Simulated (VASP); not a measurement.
OSZICAR of a VASP run on Pd:

### OSZICAR
```
       N       E                     dE             d eps       ncg     rms          rms(c)
DAV:   1    -0.249228611278E+02   -0.24923E+02   -0.61779E-04  1052   0.212E-01    0.156E-01
DAV:   2    -0.249358687778E+02   -0.13008E-01   -0.43244E-02  1140   0.183E+00    0.126E+00
DAV:   3    -0.249226155333E+02    0.13253E-01   -0.34622E-02  1214   0.163E+00    0.179E-01
DAV:   4    -0.249225992116E+02    0.16322E-04   -0.10993E-03  1012   0.230E-01    0.220E-02
DAV:   5    -0.249226238300E+02   -0.24618E-04   -0.38354E-05  1062   0.451E-02    0.908E-03
DAV:   6    -0.249226266850E+02   -0.28550E-05   -0.36659E-06   694   0.143E-02    0.232E-03
DAV:   7    -0.249226268421E+02   -0.15718E-06   -0.27184E-07   498   0.426E-03
   1 F= -.24922627E+02 E0= -.24921713E+02  d E =-.274292E-02
```

Task: Which electronic solver shows in the log?

Result: It is blocked Davidson (ALGO = Normal, or the opening steps of other solvers). The INCAR had ALGO = Normal.

Task: Can the final energy be trusted as converged?

Result: The calculation finished and met its thresholds. It stopped with EDIFF = 1E-6, NELM = 100 (PBE GGA, plane waves, VASP's PBE PAW potentials (set 64)).

The cell is a thin slab with vacuum, built from Pd (fcc): (111) face.
